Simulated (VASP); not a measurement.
# A VASP study of Cs2LiP (revPBE + D3(BJ)): structure first, properties next, part 5 of 5

What structure does Cs2LiP take at this level, and what are its properties? The cell is generated by rule, not measured, and may not be a known phase. The atoms of the start are displaced at random from the sites of a Cmmm cell.

VASP 6.6.1, plane waves and PAW; the level of theory is named at each step.

So far, gap on the k-mesh (eV): step 4 (second relaxation) 0.856; step 5 (density, ELF and potential (revPBE + D3(BJ))) 0.856; step 7 (density of states (revPBE + D3(BJ))) 0.857.

## Step 9: Optical spectrum (revPBE + D3(BJ))

This step: revPBE with D3(BJ); plane waves and PAW (Cs_sv, Li_sv, P); invented cell (VASP 6.6.1).

LOPTICS sums transitions from filled to empty bands. The mesh is finer than in the run before. NBANDS is raised for it.

INCAR

```
SYSTEM = Cs2LiP
PREC = Accurate
ENCUT = 650
EDIFF = 1E-06
NELM = 100
ISMEAR = 0
SIGMA = 0.05
LREAL = .FALSE.
ALGO = Normal
GGA = RE
IVDW = 12
NBANDS = 45
LORBIT = 11
LWAVE = .FALSE.
LCHARG = .FALSE.
KPAR = 2
LOPTICS = .TRUE.
NEDOS = 1500
CSHIFT = 0.1
```

POSCAR

```
Cs2LiP
1.0
    4.1044531854     -4.3064394911      1.2268414110
    3.3664888358      3.2037219930      0.0582207037
    1.2816001304     -1.4214227380      5.7819633365
Cs Li P
2 1 1
Direct
    0.0847142068      0.1322068170      0.0841663233
    0.4177081829      0.6139060970      0.4175290673
    0.7515536250      0.8772127099      0.7506768217
    0.7507589851      0.3769113760      0.7509927879
```

KPOINTS

```
Automatic mesh
0
Gamma
6 6 6
0 0 0
```

PAW data sets: Cs_sv, Li_sv and P (PBE family, release 64).

Run with:

```
> mpirun -np 2 vasp_std
```

The log of the run:

```text
[... set-up lines as in an earlier step ...]
 entering main loop
       N       E                     dE             d eps       ncg     rms          rms(c)
DAV:   1     0.163797657213E+03    0.16380E+03   -0.10281E+04 10080   0.580E+02
DAV:   2     0.473588569850E+01   -0.15906E+03   -0.14747E+03 12053   0.129E+02
DAV:   3    -0.115221170598E+02   -0.16258E+02   -0.16058E+02 15004   0.380E+01
DAV:   4    -0.122419439571E+02   -0.71983E+00   -0.70714E+00 14766   0.575E+00
DAV:   5    -0.122634783207E+02   -0.21534E-01   -0.21533E-01 13087   0.822E-01    0.510E+00
DAV:   6    -0.983814157988E+01    0.24253E+01   -0.28903E+00 12825   0.305E+00    0.276E+00
DAV:   7    -0.963256991523E+01    0.20557E+00   -0.82438E-01 12376   0.180E+00    0.176E+00
DAV:   8    -0.961468969350E+01    0.17880E-01   -0.16025E-01 12781   0.830E-01    0.466E-01
DAV:   9    -0.960105612332E+01    0.13634E-01   -0.71245E-02 13966   0.557E-01    0.503E-01
DAV:  10    -0.960126612747E+01   -0.21000E-03   -0.68695E-03 11614   0.203E-01    0.136E-01
DAV:  11    -0.960235170644E+01   -0.10856E-02   -0.34685E-03 11222   0.167E-01    0.822E-02
DAV:  12    -0.960238991514E+01   -0.38209E-04   -0.12552E-04 13476   0.286E-02    0.988E-02
DAV:  13    -0.960238975327E+01    0.16187E-06   -0.78481E-05 11248   0.245E-02    0.183E-02
DAV:  14    -0.960236465453E+01    0.25099E-04   -0.73939E-05 12619   0.185E-02    0.146E-02
DAV:  15    -0.960236521907E+01   -0.56454E-06   -0.55159E-06 11997   0.553E-03
   1 F= -.11036202E+02 E0= -.11036202E+02  d E =-.637578E-14
 optical routines
 imaginary and real dielectric function
 recalculating local potential from charge density
 direction            1
 direction            2
 direction            3
```

It took 5.3 min on 2 MPI ranks of Intel Xeon 6975P-C (Granite Rapids), shared host; peak memory 3.1 GiB.

From OUTCAR (step 9):

```text
   k-points           NKPTS =    112   k-points in BZ     NKDIM =    112   number of bands    NBANDS=     45

   NELECT =      26.0000    total number of electrons

 E-fermi :   2.2162

 k-point     1 :       0.0000    0.0000    0.0000
  band No.  band energies     occupation
    ...
      9      -7.1026      2.00000
     10      -5.8327      2.00000
     11       1.1320      2.00000
     12       1.3473      2.00000
     13       1.3537      2.00000
     14       2.8252      0.00000
     15       4.2365      0.00000
     16       6.0726      0.00000
     17       6.0826      0.00000
     18       6.2885      0.00000
    ...

 Edisp (eV)   -1.43384

  Total      -0.00964     0.00483    -0.02899    -0.02254    -0.01276    -0.00308
  in kB      -0.10363     0.05200    -0.31183    -0.24246    -0.13723    -0.03313
  external pressure =       -0.12 kB  Pullay stress =        0.00 kB

 POSITION                                       TOTAL-FORCE (eV/Angst)
 -----------------------------------------------------------------------------------
      0.90065     -0.06090      0.59827        -0.002462     -0.001707      0.001683
      4.31628     -0.42554      2.96234         0.006912      0.006880     -0.001991
      6.99991     -1.49320      5.31349        -0.009245     -0.004537      0.000675
      5.31280     -3.09306      5.28522         0.004794     -0.000636     -0.000366
 -----------------------------------------------------------------------------------
    total drift:                                0.000112     -0.000191      0.000119

  FREE ENERGIE OF THE ION-ELECTRON SYSTEM (eV)
  ---------------------------------------------------
  free  energy   TOTEN  =       -11.0362016356 eV

  energy  without entropy=      -11.0362016356  energy(sigma->0) =      -11.03620164

 plasma frequency squared (from intraband transitions) (eV^2)
  --------------------------------------------------------------------------------------
       0.000       0.000      -0.000
       0.000       0.000      -0.000
      -0.000      -0.000       0.000

[... 8 parts as in an earlier step ...]

[... 8 further parts left out ...]
```

These are independent-particle spectra without excitons or local fields, and fine structure depends on the mesh and on CSHIFT.

Numbers from this step:

```yaml
scf_cycles: 15
bands: 45
irreducible_k_points: 112
free_energy_toten: -11.04 eV
fermi_energy: 2.216 eV
pressure: -0.01212 GPa
gap_on_the_k_mesh: 0.8571 eV
```

The imaginary dielectric function has structure finer than the step of the table below, so its rows give means over 0.5 eV, whole bins alone (the curve runs from 0 to 25.0 eV). Peaks (eV: height): xx 2.60: 9.74, 3.30: 8.11, 13.15: 3.29; yy 2.65: 9.66, 3.30: 8.29, 13.15: 3.33; zz 2.60: 9.46, 3.30: 9.99, 13.15: 3.72.

Imaginary dielectric function against photon energy; means over each step:

| photon energy (eV) | xx | yy | zz |
| --- | --- | --- | --- |
| 0.5 | 0.0671 | 0.0673 | 0.0714 |
| 1.0 | 0.197 | 0.199 | 0.223 |
| 1.5 | 0.818 | 0.835 | 1.03 |
| 2.0 | 4.44 | 4.37 | 4.14 |
| 2.5 | 9.00 | 8.91 | 8.29 |
| 3.0 | 6.75 | 6.90 | 8.03 |
| 3.5 | 6.42 | 6.53 | 7.48 |
| 4.0 | 4.32 | 4.37 | 4.63 |
| 4.5 | 3.35 | 3.42 | 4.05 |
| 5.0 | 2.31 | 2.38 | 3.09 |
| 5.5 | 2.12 | 2.16 | 2.67 |
| 6.0 | 1.47 | 1.49 | 1.78 |
| 6.5 | 1.21 | 1.23 | 1.52 |
| 7.0 | 1.28 | 1.28 | 1.31 |
| 7.5 | 1.10 | 1.09 | 1.00 |
| 8.0 | 0.946 | 0.930 | 0.802 |
| 8.5 | 0.953 | 0.926 | 0.770 |
| 9.0 | 0.976 | 0.948 | 0.731 |
| 9.5 | 0.940 | 0.938 | 0.850 |
| 10.0 | 1.10 | 1.07 | 0.729 |
| 10.5 | 0.959 | 0.930 | 0.639 |
| 11.0 | 1.74 | 1.70 | 1.19 |
| 11.5 | 2.92 | 2.83 | 1.88 |
| 12.0 | 2.57 | 2.53 | 2.03 |
| 12.5 | 2.56 | 2.58 | 2.56 |
| 13.0 | 3.00 | 3.05 | 3.44 |
| 13.5 | 2.53 | 2.56 | 2.80 |
| 14.0 | 1.52 | 1.54 | 1.67 |
| 14.5 | 1.41 | 1.41 | 1.43 |
| 15.0 | 1.27 | 1.27 | 1.28 |
| 15.5 | 1.26 | 1.25 | 1.21 |
| 16.0 | 1.47 | 1.45 | 1.37 |
| 16.5 | 1.30 | 1.29 | 1.31 |
| 17.0 | 1.17 | 1.16 | 1.13 |
| 17.5 | 0.877 | 0.872 | 0.941 |
| 18.0 | 0.717 | 0.715 | 0.725 |
| 18.5 | 0.523 | 0.530 | 0.564 |
| 19.0 | 0.450 | 0.455 | 0.497 |
| 19.5 | 0.423 | 0.424 | 0.412 |
| 20.0 | 0.351 | 0.353 | 0.355 |
| 20.5 | 0.324 | 0.326 | 0.317 |
| 21.0 | 0.276 | 0.276 | 0.258 |
| 21.5 | 0.220 | 0.220 | 0.222 |
| 22.0 | 0.184 | 0.188 | 0.186 |
| 22.5 | 0.153 | 0.154 | 0.171 |
| 23.0 | 0.161 | 0.163 | 0.182 |
| 23.5 | 0.144 | 0.145 | 0.151 |
| 24.0 | 0.126 | 0.127 | 0.143 |
| 24.5 | 0.112 | 0.112 | 0.114 |

The real dielectric function by photon energy:

| photon energy (eV) | xx | yy | zz |
| --- | --- | --- | --- |
| 0 | 6.42 | 6.44 | 6.67 |
| 1 | 7.14 | 7.16 | 7.45 |
| 2 | 11.1 | 10.9 | 10.0 |
| 3 | 2.95 | 3.08 | 4.53 |
| 4 | -0.157 | -0.102 | 0.206 |
| 5 | 0.0245 | -0.0389 | -0.363 |
| 6 | 0.437 | 0.352 | -0.342 |
| 7 | 1.11 | 1.05 | 0.395 |
| 8 | 1.31 | 1.26 | 0.786 |
| 9 | 1.49 | 1.49 | 1.37 |
| 10 | 1.75 | 1.72 | 1.37 |
| 11 | 3.13 | 3.08 | 2.55 |
| 12 | 1.25 | 1.33 | 2.11 |
| 13 | 0.930 | 0.933 | 1.25 |
| 14 | -0.326 | -0.335 | -0.345 |
| 15 | 0.175 | 0.168 | 0.168 |
| 16 | 0.247 | 0.245 | 0.270 |
| 17 | -0.340 | -0.325 | -0.181 |
| 18 | -0.234 | -0.212 | -0.176 |
| 19 | -0.00545 | -0.00609 | -0.0140 |
| 20 | 0.142 | 0.145 | 0.143 |
| 21 | 0.179 | 0.181 | 0.210 |
| 22 | 0.285 | 0.287 | 0.310 |
| 23 | 0.375 | 0.373 | 0.377 |
| 24 | 0.437 | 0.436 | 0.437 |

The mean of ε2 over directions passes 5 % of its top at 1.35 eV, against a least direct gap of 1.47 eV on this mesh; what lies under the gap is the tail of the broadening by CSHIFT. The indirect gap (0.86 eV in the band run) doesn't show, since phonons are left out.

## Step 10: Ionic relaxation at fixed cell (revPBE + D3(BJ)), changed input

With the cell held (ISIF = 2), the atoms move to where the forces vanish. Some settings are moved from the usual, to see what they do.

INCAR, as its differences from that of step 9:

```diff
@@ -11,3 +11,3 @@
 IVDW = 12
-NBANDS = 45
+NBANDS = 19
 LORBIT = 11
@@ -16,4 +16,6 @@
 KPAR = 2
-LOPTICS = .TRUE.
-NEDOS = 1500
-CSHIFT = 0.1
+IBRION = 2
+NSW = 60
+ISIF = 2
+EDIFFG = -0.01
+ADDGRID = .TRUE.
```

POSCAR is that of step 9.

KPOINTS

```
Automatic mesh
0
Gamma
4 4 4
0 0 0
```

Run with:

```
> mpirun -np 2 vasp_std
```

The log of the run:

```text
[... set-up lines as in an earlier step ...]
 entering main loop
       N       E                     dE             d eps       ncg     rms          rms(c)
DAV:   1     0.180587118774E+03    0.18059E+03   -0.11902E+04  1368   0.138E+03
DAV:   2     0.734325226276E+01   -0.17324E+03   -0.16852E+03  1759   0.231E+02
DAV:   3    -0.112437429009E+02   -0.18587E+02   -0.18551E+02  2136   0.742E+01
DAV:   4    -0.121937198285E+02   -0.94998E+00   -0.94667E+00  2244   0.140E+01
DAV:   5    -0.122623212269E+02   -0.68601E-01   -0.68599E-01  2016   0.241E+00    0.510E+00
DAV:   6    -0.983411724318E+01    0.24282E+01   -0.64659E+00  1659   0.735E+00    0.288E+00
DAV:   7    -0.962214458616E+01    0.21197E+00   -0.15036E+00  1840   0.431E+00    0.151E+00
DAV:   8    -0.960986430162E+01    0.12280E-01   -0.27140E-01  1668   0.186E+00    0.536E-01
DAV:   9    -0.960087738989E+01    0.89869E-02   -0.15269E-01  1859   0.140E+00    0.459E-01
DAV:  10    -0.960159339531E+01   -0.71601E-03   -0.97886E-03  1684   0.461E-01    0.198E-01
DAV:  11    -0.960067252486E+01    0.92087E-03   -0.14589E-02  1785   0.352E-01    0.514E-02
DAV:  12    -0.960069125425E+01   -0.18729E-04   -0.19845E-03  1746   0.182E-01    0.763E-02
DAV:  13    -0.960067431235E+01    0.16942E-04   -0.11490E-04  1742   0.500E-02    0.201E-02
DAV:  14    -0.960068009417E+01   -0.57818E-05   -0.15598E-05  1635   0.236E-02    0.475E-03
DAV:  15    -0.960067978878E+01    0.30538E-06   -0.25390E-06  1598   0.603E-03
   1 F= -.11034516E+02 E0= -.11034516E+02  d E =-.110345E+02
 curvature:   0.00 expect dE= 0.000E+00 dE for cont linesearch  0.000E+00
 trial: gam= 0.00000 g(F)=  0.112E-04 g(S)=  0.000E+00 ort = 0.000E+00 (trialstep = 0.100E+01)
 search vector abs. value=  0.112E-04
 bond charge predicted
       N       E                     dE             d eps       ncg     rms          rms(c)
DAV:   1    -0.960068076267E+01   -0.66851E-06   -0.16212E-03  1434   0.249E-01    0.461E-03
DAV:   2    -0.960068355618E+01   -0.27935E-05   -0.30436E-05  1507   0.328E-02    0.248E-03
DAV:   3    -0.960068346051E+01    0.95669E-07   -0.51699E-07   998   0.481E-03
   2 F= -.11034526E+02 E0= -.11034526E+02  d E =-.973921E-05
 trial-energy change:   -0.000010  1 .order   -0.000010   -0.000011   -0.000008
 step:   3.9280(harm=  3.9280)  dis= 0.00129  next Energy=   -11.034538 (dE=-0.220E-04)
 reached required accuracy - stopping structural energy minimisation
```

Run time: 77 s. Hardware: 2 MPI ranks; peak memory 1.3 GiB.

OUTCAR, selected parts (step 10):

```text
   NELECT =      26.0000    total number of electrons

 Edisp (eV)   -1.43384

 E-fermi :   2.1997

 k-point     1 :       0.0000    0.0000    0.0000
  band No.  band energies     occupation
    ...
      9      -7.1029      2.00000
     10      -5.8301      2.00000
     11       1.1337      2.00000
     12       1.3491      2.00000
     13       1.3554      2.00000
     14       2.8260      0.00000
     15       4.2370      0.00000
     16       6.0726      0.00000
     17       6.0831      0.00000
     18       6.2884      0.00000
    ...

 Edisp (eV)   -1.43384

  Total      -0.01230     0.00226    -0.03261    -0.02162    -0.01275    -0.00301
  in kB      -0.13230     0.02433    -0.35074    -0.23253    -0.13708    -0.03235
  external pressure =       -0.15 kB  Pullay stress =        0.00 kB

 POSITION                                       TOTAL-FORCE (eV/Angst)
 -----------------------------------------------------------------------------------
      0.90053     -0.06098      0.59836        -0.002587     -0.001736      0.001482
      4.31660     -0.42521      2.96224         0.006496      0.006664     -0.001804
      6.99947     -1.49341      5.31353        -0.005584     -0.001649      0.000655
      5.31303     -3.09309      5.28520         0.001675     -0.003279     -0.000333
 -----------------------------------------------------------------------------------
    total drift:                                0.000801      0.000476     -0.000007

  FREE ENERGIE OF THE ION-ELECTRON SYSTEM (eV)
  ---------------------------------------------------
  free  energy   TOTEN  =       -11.0345259445 eV

  energy  without entropy=      -11.0345259445  energy(sigma->0) =      -11.03452594

[... 10 parts as in an earlier step ...]

[... 8 further parts left out ...]
```

Hardly anything moved in the relaxation; the energy changed by under 0.2 meV an atom.

This step gave:

| Property | Result |
| --- | --- |
| bands | 19 |
| irreducible k-points | 36 |
| free energy (TOTEN) | -11.03 eV |
| Fermi energy | 2.200 eV |
| pressure | -0.01529 GPa |
| SCF cycles over all ionic steps | 18 |
| gap on the k-mesh | 0.8560 eV |
| least direct gap on the k-mesh | 1.471 eV |

It ends with a largest force of 0.009 eV/Å.

## Step 11: Results

| Item | Value |
| --- | --- |
| relaxed volume | 37.24 Å³/atom |
| relaxed conventional cell a, b, c | 10.525, 6.090, 4.648 Å; angles 90.0, 90.1, 90.0° |
| space group after relaxing, within 0.02 Å (lengths above averaged to it) | Cm (No. 8) |
| band gap | 0.855 eV, indirect (least direct gap of that run 1.47 eV) |
| gap among the points of the DOS mesh alone, an upper bound | 0.857 eV |
| band gap (r2SCAN) | 1.11 eV, indirect (least direct gap of that run 1.74 eV) |
| strongest peak of ε2, mean over directions | 2.60 eV |
| ε1 at zero frequency, no local fields, mean | 6.51 |

What this shows: With revPBE + D3(BJ), Cs2LiP relaxes to 37.24 Å³/atom in space group Cm and has an indirect gap of 0.855 eV. Bands along the symmetry lines (revPBE + D3(BJ)): On this path the gap is indirect, 0.86 eV, with the valence top at L and the conduction bottom at Γ. The least direct gap is 1.47 eV. Bands along the symmetry lines (r2SCAN): On this path the gap is indirect, 1.11 eV, with the valence top at L and the conduction bottom at Γ. The least direct gap is 1.74 eV. The other levels ran on the cell relaxed with revPBE + D3(BJ), and without spin-orbit coupling unless named. Spin-orbit coupling is left out, and with elements this heavy it would split and shift bands near the edges, and it can change the kind of a small gap. No search among competing phases was made. All values are for a static lattice at zero temperature.

[Lines on the potential files, build, host, timing and source positions are cut from VASP's logs without a mark.]

[Logs are printed without paths, hosts, clocks, repeated set-up lines and the standing remarks that a program may print on its own settings, such as how far it seeks lower states.]

[Hosts, paths, dates, database ids (printed as entryN), source tags and the programs' standing remarks are cut or masked in the printed files.]

[A measured line is paired with the nearest computed mode of its activity, which favours agreement.]

[In band tables of VASP the shares of atoms and orbitals are scaled to a sum of 1 inside the atoms' spheres.]
